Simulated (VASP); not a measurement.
A cell of BaF₂ (fluorite) near equilibrium:

```xyz
3
Lattice="0.0000 3.0882 3.0882 3.0882 0.0000 3.0882 3.0882 3.0882 0.0000" Properties=species:S:1:pos:R:3 pbc="T T T"
Ba     0.0000     0.0000     0.0000
F      1.5441     1.5441     1.5441
F      4.6323     4.6323     4.6323
```

All values below come from PBEsol GGA, VASP's PBE PAW potentials (set 64) (plane waves; VASP 6.6.1).

Unless said otherwise, spin-orbit coupling is left out, though it shifts the bands of the heavy elements here.

```json
[
 {"run": "as it is", "ΔE (meV/atom)": "0.0", "σxx": "0.00", "σyy": "0.00", "σzz": "0.00", "largest shear component, with its sign (GPa)": "0.00", "largest force (eV/Å)": "0.000", "gap (eV)": "6.69"},
 {"run": "after one change", "ΔE (meV/atom)": "1.0", "σxx": "-1.34", "σyy": "-0.84", "σzz": "-1.34", "largest shear component, with its sign (GPa)": "0.00", "largest force (eV/Å)": "0.000", "gap (eV)": "6.59"}
]
```
Stress is in GPa, positive when the cell is compressed; gaps are those on the k-mesh, and 0.00 means metallic.

Task: What was changed between the two runs?
A. isotropic strain of -1.5 %
B. biaxial strain of -1.0 % in the xy plane
C. biaxial strain of +1.0 % in the xz plane
D. shear strain γ_xy = +1.0 % with the ions relaxed

Result: C, biaxial strain of +1.0 % in the xz plane

The compound is BaF2 in the fluorite structure.
